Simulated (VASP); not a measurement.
# CdO in VASP: single point with PBE

Aim: the single point of CdO with PBE.

Everything below comes from runs of VASP 6.6.1. Logs are shortened: lines on timing, memory, paths and dates and some standing lists are left out, and cuts for length are marked.

## 1. The cell of the first run

The cell holds a slab with vacuum, 16 atoms: a = 3.323 Å, b = 3.323 Å, c = 34.450 Å, α = 90.00°, β = 90.00°, γ = 90.00°.

## 2. Single point, PBE

INCAR

```
ALGO = Normal
DIPOL = 0.5 0.5 0.500
EDIFF = 1E-7
EFIELD = -0.05
ENCUT = 520
GGA = PE
IDIPOL = 3
ISIF = 2
ISMEAR = -1
LASPH = T
LCHARG = F
LDIPOL = T
LREAL = Auto
LWAVE = F
NBANDS = 86
NELM = 80
PREC = Accurate
SIGMA = 0.03
```

KPOINTS

```
k-points
0
Gamma
  10 10 1
```

POSCAR

```
CdO
1.0
    3.3234018700      0.0000000000      0.0000000000
    0.0000000000      3.3234018700      0.0000000000
    0.0000000000      0.0000000000     34.4500000000
Cd O
8 8
Direct
    0.5000000000      0.5000000000      0.2545107238
    0.0000000000      0.0000000000      0.3240957908
    0.5000000000      0.5000000000      0.3945104242
    0.0000000000      0.0000000000      0.4648411222
    0.5000000000      0.5000000000      0.5351995538
    0.0000000000      0.0000000000      0.6055357508
    0.5000000000      0.5000000000      0.6759491706
    0.0000000000      0.0000000000      0.7455751965
    0.0000000000      0.0000000000      0.2540182455
    0.5000000000      0.5000000000      0.3241887909
    0.0000000000      0.0000000000      0.3944523830
    0.5000000000      0.5000000000      0.4648159420
    0.0000000000      0.0000000000      0.5351469070
    0.5000000000      0.5000000000      0.6055027283
    0.0000000000      0.0000000000      0.6757742205
    0.5000000000      0.5000000000      0.7458830501
```

Potentials or basis: VASP PAW PBE potentials, release 64 (Cd, O).

The run is started by

```bash
$ cat potpaw_PBE.64/Cd/POTCAR potpaw_PBE.64/O/POTCAR > POTCAR
$ mpirun -np 1 vasp_std > vasp.out
```

OUTCAR:

```text
EDIFF = 1E-7
   ENCUT = 520
   GGA = PE
   ISIF = 2
   ISMEAR = -1
   LASPH = T
   LREAL = Auto
   NELM = 80
   PREC = Accurate

 ion  position               nearest neighbor table
   1  0.500  0.500  0.255-   9 2.35   9 2.35   9 2.35   9 2.35  10 2.40   2 3.36   2 3.36   2 3.36
                             2 3.36
   2  0.000  0.000  0.324-  10 2.35  10 2.35  10 2.35  10 2.35   9 2.41  11 2.42   1 3.36   1 3.36
                             1 3.36   1 3.36   3 3.38   3 3.38   3 3.38   3 3.38
   3  0.500  0.500  0.395-  11 2.35  11 2.35  11 2.35  11 2.35  12 2.42  10 2.42   4 3.38   4 3.38
                             4 3.38   4 3.38   2 3.38   2 3.38   2 3.38   2 3.38
   4  0.000  0.000  0.465-  12 2.35  12 2.35  12 2.35  12 2.35  13 2.42  11 2.42   3 3.38   3 3.38
                             3 3.38   3 3.38   5 3.38   5 3.38   5 3.38   5 3.38
   5  0.500  0.500  0.535-  13 2.35  13 2.35  13 2.35  13 2.35  14 2.42  12 2.42   6 3.38   6 3.38
                             6 3.38   6 3.38   4 3.38   4 3.38   4 3.38   4 3.38
   6  0.000  0.000  0.606-  14 2.35  14 2.35  14 2.35  14 2.35  15 2.42  13 2.42   5 3.38   5 3.38
                             5 3.38   5 3.38   7 3.38   7 3.38   7 3.38   7 3.38
   7  0.500  0.500  0.676-  15 2.35  15 2.35  15 2.35  15 2.35  16 2.41  14 2.43   8 3.36   8 3.36
                             8 3.36   8 3.36   6 3.38   6 3.38   6 3.38   6 3.38
   8  0.000  0.000  0.746-  16 2.35  16 2.35  16 2.35  16 2.35  15 2.40   7 3.36   7 3.36   7 3.36
                             7 3.36
   9  0.000  0.000  0.254-   1 2.35   1 2.35   1 2.35   1 2.35   2 2.41
  10  0.500  0.500  0.324-   2 2.35   2 2.35   2 2.35   2 2.35   1 2.40   3 2.42
  11  0.000  0.000  0.394-   3 2.35   3 2.35   3 2.35   3 2.35   2 2.42   4 2.42
  12  0.500  0.500  0.465-   4 2.35   4 2.35   4 2.35   4 2.35   3 2.42   5 2.42
  13  0.000  0.000  0.535-   5 2.35   5 2.35   5 2.35   5 2.35   4 2.42   6 2.42
  14  0.500  0.500  0.606-   6 2.35   6 2.35   6 2.35   6 2.35   5 2.42   7 2.43
  15  0.000  0.000  0.676-   7 2.35   7 2.35   7 2.35   7 2.35   8 2.40   6 2.42
  16  0.500  0.500  0.746-   8 2.35   8 2.35   8 2.35   8 2.35   7 2.41

  LATTYP: Found a simple tetragonal cell.
 ALAT       =     3.3234018700
 C/A-ratio  =    10.3658845206

  Lattice vectors:

 A1 = (   3.3234018700,   0.0000000000,   0.0000000000)
 A2 = (   0.0000000000,   3.3234018700,   0.0000000000)
 A3 = (   0.0000000000,   0.0000000000,  34.4500000000)

Analysis of symmetry for initial positions (statically):
=====================================================================
 Subroutine PRICEL returns:
 Original cell was already a primitive cell.

 Routine SETGRP: Setting up the symmetry group for a
 simple tetragonal supercell.

 Subroutine GETGRP returns: Found  8 space group operations
 (whereof  8 operations were pure point group operations)
 out of a pool of 16 trial point group operations.

The static configuration has the point symmetry C_4v.

Analysis of symmetry for dynamics (positions and initial velocities):
=====================================================================
 An external electric field (EFIELD) may reduce the allowed symmetry operations
 Subroutine PRICEL returns:
 Original cell was already a primitive cell.

 Routine SETGRP: Setting up the symmetry group for a
 simple tetragonal supercell.

 Subroutine GETGRP returns: Found  8 space group operations
 (whereof  8 operations were pure point group operations)
 out of a pool of 16 trial point group operations.

The dynamic configuration has the point symmetry C_4v.

 Subroutine INISYM returns: Found  8 space group operations
 (whereof  8 operations are pure point group operations),
 and found     1 'primitive' translations

----------------------------------------------------------------------------------------

                                     Primitive cell

  volume of cell :     380.5002

  direct lattice vectors                    reciprocal lattice vectors
     3.323401870  0.000000000  0.000000000     0.300896503  0.000000000  0.000000000
     0.000000000  3.323401870  0.000000000     0.000000000  0.300896503  0.000000000
     0.000000000  0.000000000 34.450000000     0.000000000  0.000000000  0.029027576

  length of vectors
     3.323401870  3.323401870 34.450000000     0.300896503  0.300896503  0.029027576

  position of ions in fractional coordinates (direct lattice)
     0.500000000  0.500000000  0.254510724
     0.000000000  0.000000000  0.324095791
     0.500000000  0.500000000  0.394510424
     0.000000000  0.000000000  0.464841122
     0.500000000  0.500000000  0.535199554
     0.000000000  0.000000000  0.605535751
[... 8 lines left out ...]
     0.000000000  0.000000000  0.675774221
     0.500000000  0.500000000  0.745883050

  ion indices of the primitive-cell ions
   primitive index   ion index
                 1           1
                 2           2
                 3           3
                 4           4
                 5           5
                 6           6
[... 8 lines left out ...]
                15          15
                16          16

----------------------------------------------------------------------------------------

 KPOINTS: k-points

Automatic generation of k-mesh.
 Grid dimensions read from file:
 generate k-points for:   10   10    1

 Generating k-lattice:

  Cartesian coordinates                     Fractional coordinates (reciprocal lattice)
     0.030089650  0.000000000  0.000000000     0.100000000  0.000000000  0.000000000
     0.000000000  0.030089650  0.000000000     0.000000000  0.100000000  0.000000000
     0.000000000  0.000000000  0.029027576     0.000000000  0.000000000  1.000000000

  Length of vectors
     0.030089650  0.030089650  0.029027576

  Shift w.r.t. Gamma in fractional coordinates (k-lattice)
     0.000000000  0.000000000  0.000000000

 Subroutine IBZKPT returns following result:
 ===========================================

 Found     21 irreducible k-points:

 Following reciprocal coordinates:
            Coordinates               Weight
  0.000000  0.000000  0.000000      1.000000
  0.100000  0.000000  0.000000      4.000000
  0.200000  0.000000  0.000000      4.000000
  0.300000  0.000000  0.000000      4.000000
  0.400000  0.000000  0.000000      4.000000
  0.500000  0.000000  0.000000      2.000000
[... 13 lines left out ...]
  0.500000  0.400000  0.000000      4.000000
  0.500000  0.500000  0.000000      1.000000
   k-points           NKPTS =     21   k-points in BZ     NKDIM =     21   number of bands    NBANDS=     86
   number of dos      NEDOS =    301   number of ions     NIONS =     16
   total plane-waves  NPLWV = 200704
   dimension x,y,z NGX =    28 NGY =   28 NGZ =  256
   dimension x,y,z NGXF=    56 NGYF=   56 NGZF=  512
   ions per type =               8   8
   NGX,Y,Z   is equivalent  to a cutoff of  14.01, 14.01, 12.35 a.u.
   NGXF,Y,Z  is equivalent  to a cutoff of  28.01, 28.01, 24.71 a.u.
 SYSTEM =  unknown system
   PREC   = accura    normal or accurate (medium, high low for compatibility)
   ISTART =      0    job   : 0-new  1-cont  2-samecut
   ICHARG =      2    charge: 1-file 2-atom 10-const
   ISPIN  =      1    spin polarized calculation?
   LNONCOLLINEAR =      F non collinear calculations
   LSORBIT =      F    spin-orbit coupling
   LASPH  =      T    aspherical Exc in radial PAW
   ENCUT  =  520.0 eV  38.22 Ry    6.18 a.u.   6.18  6.18 64.05*2*pi/ulx,y,z
   NELM   =     80;   NELMIN=  2; NELMDL= -5     # of ELM steps
   EDIFF  = 0.1E-06   stopping-criterion for ELM
   LREAL  =      T    real-space projection
   EDIFFG = 0.1E-05   stopping-criterion for IOM
   NSW    =      0    number of steps for IOM
   IBRION =     -1    ionic relax: 0-MD 1-quasi-New 2-CG
   NFREE  =      0    steps in history (QN), initial steepest desc. (CG)
   ISIF   =      2    stress and relaxation
   ISYM   =      2    0-nonsym 1-usesym 2-fastsym
   POTIM  = 0.5000    time-step for ionic-motion
   TEBEG  =    0.0;   TEEND  =   0.0 temperature during run
   PSTRESS=    0.0 pullay stress
   NELECT =     144.0000    total number of electrons
   NUPDOWN=      -1.0000    fix difference up-down
   EMIN   =  10.00;   EMAX   =-10.00  energy-range for DOS
   EFERMI =   0.00;   METHOD = LEGACY
   ISMEAR =    -1;   SIGMA  =   0.03  broadening in eV -4-tet -1-fermi 0-gaus
   EFERMI_NEDOS =   21; number of points for ismear=-14 and -15
   IALGO  =     38    algorithm
   IMIX   =      4    mixing-type and parameters
     AMIX     =   0.40;   BMIX     =  1.00
     AMIX_MAG =   1.60;   BMIX_MAG =  1.00
  volume/ion in A,a.u.               =      23.78       160.48
  Fermi-wavevector in a.u.,A,eV,Ry     =   1.184161  2.237739 19.078590  1.402237
  Thomas-Fermi vector in A             =   2.320381
   LORBIT       =      0    0 simple, 1 ext, 2 COOP (PROOUT), +10 PAW based schemes
   GGA     = PE    functional components
   LHFCALC =     F    Hartree Fock is set to
   AEXX    =    0.0000 exact exchange contribution
   IVDW    =     0    specifies the selected vdW correction
   LEPSILON=     F    determine dielectric tensor
   LRPA    =     F    only Hartree local field effects (RPA)
 non-spin polarized calculation
  energy-cutoff  :      520.00
  volume of cell :      380.50
 maximum number of plane-waves:     10304
 NGX is ok and might be reduce to    28
   NGX = 13   NGY = 13   NGZ =129

 dipolmoment           0.000000      0.000000      0.432519 electrons x Angstroem

 number of electron     144.0000023 magnetization

 dipolmoment           0.000000      0.000000     -0.059251 electrons x Angstroem

 Free energy of the ion-electron system (eV)
  ---------------------------------------------------
  ext. energy  EPLUGINS =         0.00000000
  ---------------------------------------------------
  free energy    TOTEN  =       -61.10929833 eV

  energy without entropy =      -61.10700339  energy(sigma->0) =      -61.10815086

 E-fermi :  -1.0114     XC(G=0):  -6.8944

 val. band max:       -1.0696754758   @ k =   0.5000   0.0000   0.0000
 cond. band min:      -0.8717203380   @ k =   0.0000   0.0000   0.0000
 fundamental gap:      0.1979551378
 Fermi energy:        -1.0114163716

 k-point     1 :       0.0000    0.0000    0.0000
  band No.  band energies     occupation
      1     -18.2650      2.00000
      2     -18.1883      2.00000
      3     -18.0747      2.00000
      4     -17.9439      2.00000
      5     -17.8276      2.00000
      6     -17.7479      2.00000
[... 76 lines left out ...]
     83       4.1436      0.00000
     84       5.0498      0.00000

 k-point     2 :       0.1000    0.0000    0.0000
  band No.  band energies     occupation
      1     -18.2203      2.00000
      2     -18.1454      2.00000
      3     -18.0349      2.00000
      4     -17.9082      2.00000
      5     -17.7968      2.00000
      6     -17.7222      2.00000
[... 1642 lines left out ...]
     83       7.1265      0.00000
     84       7.1458      0.00000

 k-point    21 :       0.5000    0.5000    0.0000
  band No.  band energies     occupation
      1     -17.6771      2.00000
      2     -17.6712      2.00000
      3     -17.6500      2.00000
      4     -17.6476      2.00000
      5     -17.6195      2.00000
      6     -17.6188      2.00000
[... 76 lines left out ...]
     83       7.4250      0.00000
     84       7.4250      0.00000
 [bands above 84 left out]

------------------------ aborting loop because EDIFF is reached ----------------------------------------

 vacuum level on the upper side and lower side of the slab       (xc-potential included)         0.135        -0.600

  FORCE on cell =-STRESS in cart. coord.  units (eV):
  Direction    XX          YY          ZZ          XY          YZ          ZX
  --------------------------------------------------------------------------------------
  -------------------------------------------------------------------------------------
  Total        1.8322028      1.8322028      1.2466732      0.0000000      0.0000000      0.0000000
  in kB        7.7148800      7.7148800      5.2493829      0.0000000      0.0000000      0.0000000
  external PRESSURE =       6.8930477 kB  Pullay stress =       0.0000000 kB

 VOLUME and BASIS-vectors are now :
 -----------------------------------------------------------------------------
  energy-cutoff  :      520.00
  volume of cell :      380.50
      direct lattice vectors                 reciprocal lattice vectors
     3.323401870  0.000000000  0.000000000     0.300896503  0.000000000  0.000000000
     0.000000000  3.323401870  0.000000000     0.000000000  0.300896503  0.000000000
     0.000000000  0.000000000 34.450000000     0.000000000  0.000000000  0.029027576

 POSITION                                       TOTAL-FORCE (eV/Angst)
 -----------------------------------------------------------------------------------
      1.66170      1.66170      8.76789        -0.000000     -0.000000     -0.050126
      0.00000      0.00000     11.16510        -0.000000     -0.000000      0.001098
      1.66170      1.66170     13.59088        -0.000000      0.000000     -0.001130
      0.00000      0.00000     16.01378        -0.000000      0.000000     -0.000877
      1.66170      1.66170     18.43762        -0.000000     -0.000000      0.000437
      0.00000      0.00000     20.86071         0.000000     -0.000000      0.001035
[... 8 lines left out ...]
      0.00000      0.00000     23.28042        -0.000000     -0.000000     -0.009401
      1.66170      1.66170     25.69567         0.000000      0.000000      0.044072
 -----------------------------------------------------------------------------------
    total drift:                                0.000000      0.000000      0.001056

  FREE ENERGIE OF THE ION-ELECTRON SYSTEM (eV)
  ---------------------------------------------------
  free  energy   TOTEN  =       -61.1092983317 eV

  energy  without entropy=      -61.1070033896  energy(sigma->0) =      -61.10815086

 vacuum level on the upper side and lower side of the slab         3.872         3.152
```

Wall time 31 min (1 thread of AMD EPYC 9R45 (Zen 5), shared host); peak memory 0.68 GiB.

What came out:

- Free energy: -61.1093 eV
- Largest force: 0.050 eV/Å
- Band gap on the k mesh: zero (bands 72 and 73 overlap by 0.38 eV)

Forces on the atoms (eV/Å):
```
Cd   0.000  0.000 -0.050
Cd   0.000  0.000  0.001
Cd   0.000  0.000 -0.001
Cd   0.000  0.000 -0.001
Cd   0.000  0.000  0.000
Cd   0.000  0.000  0.001
Cd   0.000  0.000 -0.004
Cd   0.000  0.000  0.049
O    0.000  0.000 -0.045
O    0.000  0.000  0.011
O    0.000  0.000  0.001
O    0.000  0.000  0.002
O    0.000  0.000  0.001
O    0.000  0.000  0.000
O    0.000  0.000 -0.009
O    0.000  0.000  0.044
```

Levels at points of the mesh, in eV from the Fermi level:
```tsv
k point	band 69	band 70	band 71	band 72	band 73	band 74	band 75	band 76
(0.00, 0.00, 0.00)	-1.43	-1.43	-1.40	-1.40	-0.44	0.14	0.97	1.91
(0.50, 0.00, 0.00)	-0.08	-0.08	-0.06	-0.06	4.37	4.38	4.56	4.57
(0.50, 0.50, 0.00)	-1.93	-1.93	-1.52	-1.50	3.30	3.32	3.94	3.95
```

The gap in the log of VASP goes by the Fermi energy; the results here count the filled bands.